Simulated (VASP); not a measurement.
Output of a VASP run:

### OSZICAR
```
...
DAV:   5    -0.305259701600E+02    0.12977E-02   -0.44400E-03  4108   0.665E-01    0.109E-01
DAV:   6    -0.305259553866E+02    0.14773E-04   -0.19486E-04  3864   0.129E-01    0.535E-02
DAV:   7    -0.305259431615E+02    0.12225E-04   -0.18566E-05  4180   0.336E-02    0.195E-02
DAV:   8    -0.305259437706E+02   -0.60911E-06   -0.14488E-06  3066   0.954E-03
   2 F= -.30525944E+02 E0= -.30526606E+02  d E =-.339673E-02  mag=     4.7279
       N       E                     dE             d eps       ncg     rms          rms(c)
DAV:   1    -0.305270622302E+02   -0.11191E-02   -0.13746E-02  3922   0.136E+00    0.320E-01
DAV:   2    -0.305272368903E+02   -0.17466E-03   -0.11349E-02  3934   0.126E+00    0.359E-01
DAV:   3    -0.305260029196E+02    0.12340E-02   -0.30230E-03  3902   0.664E-01    0.511E-02
DAV:   4    -0.305259850378E+02    0.17882E-04   -0.15495E-04  3876   0.588E-02    0.348E-02
DAV:   5    -0.305259749597E+02    0.10078E-04   -0.35912E-05  4152   0.585E-02    0.935E-03
DAV:   6    -0.305259746383E+02    0.32142E-06   -0.12022E-06  2234   0.813E-03
   3 F= -.30525975E+02 E0= -.30526600E+02  d E =-.342759E-02  mag=     4.7347
       N       E                     dE             d eps       ncg     rms          rms(c)
DAV:   1    -0.305329038487E+02   -0.69289E-02   -0.14850E-01  3880   0.314E+00    0.663E-01
DAV:   2    -0.305301893250E+02    0.27145E-02   -0.26966E-02  4024   0.190E+00    0.577E-01
DAV:   3    -0.305273204660E+02    0.28689E-02   -0.90250E-03  3906   0.116E+00    0.207E-01
DAV:   4    -0.305268998075E+02    0.42066E-03   -0.11098E-03  3952   0.208E-01    0.833E-02
DAV:   5    -0.305268756264E+02    0.24181E-04   -0.11180E-04  3990   0.976E-02    0.283E-02
DAV:   6    -0.305268747111E+02    0.91536E-06   -0.14167E-05  4020   0.297E-02    0.131E-02
DAV:   7    -0.305268766090E+02   -0.18979E-05   -0.12915E-06  2818   0.891E-03    0.561E-03
DAV:   8    -0.305268772410E+02   -0.63203E-06   -0.21665E-07  1912   0.382E-03
   4 F= -.30526877E+02 E0= -.30527544E+02  d E =-.902603E-03  mag=     4.7493
       N       E                     dE             d eps       ncg     rms          rms(c)
DAV:   1    -0.305387978171E+02   -0.11921E-01   -0.28294E-01  3880   0.432E+00    0.908E-01
DAV:   2    -0.305335588348E+02    0.52390E-02   -0.51291E-02  4026   0.262E+00    0.782E-01
DAV:   3    -0.305281749386E+02    0.53839E-02   -0.16763E-02  3906   0.158E+00    0.283E-01
DAV:   4    -0.305273790810E+02    0.79586E-03   -0.20549E-03  3950   0.276E-01    0.115E-01
DAV:   5    -0.305273251665E+02    0.53914E-04   -0.21419E-04  4000   0.137E-01    0.356E-02
DAV:   6    -0.305273215012E+02    0.36653E-05   -0.26577E-05  4022   0.407E-02    0.164E-02
DAV:   7    -0.305273236989E+02   -0.21977E-05   -0.24697E-06  3258   0.124E-02    0.661E-03
DAV:   8    -0.305273245816E+02   -0.88263E-06   -0.31948E-07  1918   0.514E-03
   5 F= -.30527325E+02 E0= -.30528066E+02  d E =-.134994E-02  mag=     4.7710
       N       E                     dE             d eps       ncg     rms          rms(c)
DAV:   1    -0.305274150793E+02   -0.91380E-04   -0.21600E-03  3880   0.377E-01    0.775E-02
DAV:   2    -0.305273786116E+02    0.36468E-04   -0.37096E-04  4022   0.221E-01    0.654E-02
DAV:   3    -0.305273376989E+02    0.40913E-04   -0.12345E-04  3906   0.135E-01    0.255E-02
DAV:   4    -0.305273282828E+02    0.94160E-05   -0.16235E-05  4054   0.259E-02    0.973E-03
DAV:   5    -0.305273283899E+02   -0.10704E-06   -0.16021E-06  2826   0.117E-02
   6 F= -.30527328E+02 E0= -.30528062E+02  d E =-.135375E-02  mag=     4.7691
```

### OUTCAR
```
------------------------ aborting loop because EDIFF is reached ----------------------------------------
  FORCE on cell =-STRESS in cart. coord.  units (eV):
  Direction    XX          YY          ZZ          XY          YZ          ZX
  --------------------------------------------------------------------------------------
  Total        0.0472909      0.0472909      0.0695417      0.0000000      0.0000000      0.0000000
  in kB        1.2929179      1.2929176      1.9012486      0.0000000      0.0000000      0.0000000
  external PRESSURE =       1.4956947 kB  Pullay stress =       0.0000000 kB
  volume of cell :       58.60
      direct lattice vectors                 reciprocal lattice vectors
     1.785869587 -3.093216418 -0.000000000     0.279975651 -0.161644041 -0.000000000
     1.785869587  3.093216418  0.000000000     0.279975651  0.161644041  0.000000000
     0.000000000 -0.000000000  5.304284732     0.000000000 -0.000000000  0.188526833
 POSITION                                       TOTAL-FORCE (eV/Angst)
 -----------------------------------------------------------------------------------
      0.00000     -0.00000      2.65214        -0.000000      0.000000      0.000000
      0.00000     -0.00000      0.00000        -0.000000      0.000000      0.000000
      1.78587      1.03107      1.32607        -0.000000      0.000000     -0.000000
      1.78587     -1.03107      3.97821         0.000000     -0.000000      0.000000
 -----------------------------------------------------------------------------------
    total drift:                               -0.000000     -0.000000      0.000000
  FREE ENERGIE OF THE ION-ELECTRON SYSTEM (eV)
  ---------------------------------------------------
  free  energy   TOTEN  =       -30.5273283899 eV

  energy  without entropy=      -30.5295280616  energy(sigma->0) =      -30.52806161

 total charge

# of ion       s       p       d       tot
------------------------------------------
    1        0.316   6.313   5.204  11.833
    2        0.316   6.313   5.204  11.833
    3        1.210   1.565   0.081   2.856
    4        1.210   1.565   0.081   2.856
--------------------------------------------------
tot          3.052  15.757  10.570  29.378

 magnetization (x)

# of ion       s       p       d       tot
------------------------------------------
    1        0.026   0.024   2.374   2.424
    2        0.026   0.024   2.374   2.424
    3       -0.004  -0.089   0.007  -0.087
    4       -0.004  -0.089   0.007  -0.087
--------------------------------------------------
tot          0.043  -0.131   4.762   4.674

 reached required accuracy - stopping structural energy minimisation
```
(Selected blocks of OUTCAR.)

POSCAR:
```
MnAs
1
    1.7817776367    -3.0861289558    -0.0000000000
    1.7817776367     3.0861289558    -0.0000000000
   -0.0000000000     0.0000000000     5.3797315156
Mn As
2 2
Direct
  0.0000000000   0.0000000000   0.5000000000
  0.0000000000   0.0000000000   0.0000000000
  0.3333330000   0.6666670000   0.2500000000
  0.6666670000   0.3333330000   0.7500000000
```

Task: Write an INCAR and KPOINTS that could have produced this output.

Result: This is not unique; one that fits is the input of the run itself, PBEsol GGA, plane waves, VASP's PBE PAW potentials (set 64).

INCAR:
```
SYSTEM = MnAs
PREC = Accurate
ENCUT = 400
EDIFF = 1E-6
NELM = 100
ALGO = Normal
LREAL = .FALSE.
LASPH = .TRUE.
ISMEAR = 1
SIGMA = 0.1
GGA = PS
LMAXMIX = 4
ISPIN = 2
MAGMOM = 3.6 3.6 0.0 0.0
LORBIT = 10
LWAVE = .FALSE.
LCHARG = .FALSE.
IBRION = 2
ISIF = 3
NSW = 60
EDIFFG = -0.02
```

KPOINTS:
```
Regular mesh
0
G
9 9 5
0 0 0
```

POTCAR, in this order: Mn_pv As (PBE.64 set). Program: vasp_std.

The moments were started parallel, and other spin orders were not tried in this run.

The compound is MnAs in the NiAs type structure. This run relaxes it. Symmetry was kept, so distortions that lower it aren't found. The start is the result of an earlier pass.
